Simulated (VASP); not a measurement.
Here is the system:

```
MnAs
1.0
    1.78229    -3.08701     0.00000
    1.78229     3.08701     0.00000
    0.00000     0.00000     5.31109
Mn As
2 2
Direct
  0.00000   0.00000   0.50000
  0.00000   0.00000   0.00000
  0.33333   0.66667   0.25000
  0.66667   0.33333   0.75000
```
Starting moments (μB, in the order of the record's atoms Mn Mn As As): 2.4 2.4 -0.1 -0.1.

These are AM05 GGA, VASP's PBE PAW potentials (set 64) (plane waves; VASP) values and carry that method's errors. Numerical set-up: 520 eV cut-off, 11×11×7 Γ-centred mesh, tetrahedra with Blöchl corrections, potentials Mn_pv As.

The cores are frozen, which limits the accuracy of field gradients.

Question: Give the principal components of the electric field gradient (V/Å²) and the asymmetry η at each nucleus.

Answer: 
```tsv
atom	Vxx	Vyy	Vzz	η
Mn1	22.3	22.3	-44.6	0.00
Mn2	22.3	22.3	-44.6	0.00
As3	-15.2	-15.2	30.3	0.00
As4	-15.2	-15.2	30.3	0.00
```

The compound is MnAs in the NiAs type structure. It was relaxed first, which changed the volume by -14 %.
